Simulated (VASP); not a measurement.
All values below come from RPBE GGA, VASP's PBE PAW potentials (set 64) (plane waves; VASP 6.6.1).

VASP ran on this input.

INCAR:
```
! general
SYSTEM  = Ag2O
PREC    = Accurate
ENCUT   = 520
LREAL   = .FALSE.
LASPH   = .TRUE.

! electronic loop
EDIFF   = 1E-6
NELM    = 100
ALGO    = Normal
LMAXMIX = 4

! smearing
ISMEAR  = 1
SIGMA   = 0.1

! functional
GGA     = RP

! ions
IBRION  = 2
NSW     = 60
ISIF    = 3
EDIFFG  = -0.02

! output
LWAVE   = .FALSE.
LCHARG  = .FALSE.
```

### POSCAR
```
Ag2O
1
    4.8960279026    -0.0000000000     0.0000000000
   -0.0000000000     4.8960279026    -0.0000000000
   -0.0000000000     0.0000000000     4.8960279026
Ag O
4 2
Direct
  0.7500000000   0.2500000000   0.7500000000
  0.2500000000   0.7500000000   0.7500000000
  0.7500000000   0.7500000000   0.2500000000
  0.2500000000   0.2500000000   0.2500000000
  0.0000000000   0.0000000000   0.0000000000
  0.5000000000   0.5000000000   0.5000000000
```

File KPOINTS:
```
Automatic mesh
0
Gamma
6 6 6
0 0 0
```

POTCAR, in this order: Ag O (PBE.64 set). Program: vasp_std.

### Question
Predict the energy per atom (σ→0), band gap (on the k-mesh).

### Answer

The energy per atom (σ→0) is -3.164 eV/atom and the band gap (on the k-mesh) is none (metal, semimetal or under 0.01 eV).

### OSZICAR
```
...
DAV:   9    -0.189874683917E+02    0.95433E-01   -0.28529E-01  1458   0.325E+00    0.747E-01
DAV:  10    -0.189860349509E+02    0.14334E-02   -0.24847E-02  1354   0.876E-01    0.251E-01
DAV:  11    -0.189859400081E+02    0.94943E-04   -0.11738E-03  1556   0.196E-01    0.102E-01
DAV:  12    -0.189860420669E+02   -0.10206E-03   -0.20085E-04  1350   0.900E-02    0.146E-02
DAV:  13    -0.189860452732E+02   -0.32063E-05   -0.10292E-05  1717   0.246E-02    0.127E-02
DAV:  14    -0.189860482071E+02   -0.29339E-05   -0.10155E-05  1352   0.179E-02    0.426E-03
DAV:  15    -0.189860482049E+02    0.21600E-08   -0.16557E-06  1081   0.692E-03
   1 F= -.18986048E+02 E0= -.18986220E+02  d E =-.189860E+02
```

The compound is Ag2O in the cuprite structure. It was relaxed first, which changed the volume by +11 %. The start is the result of an earlier pass.
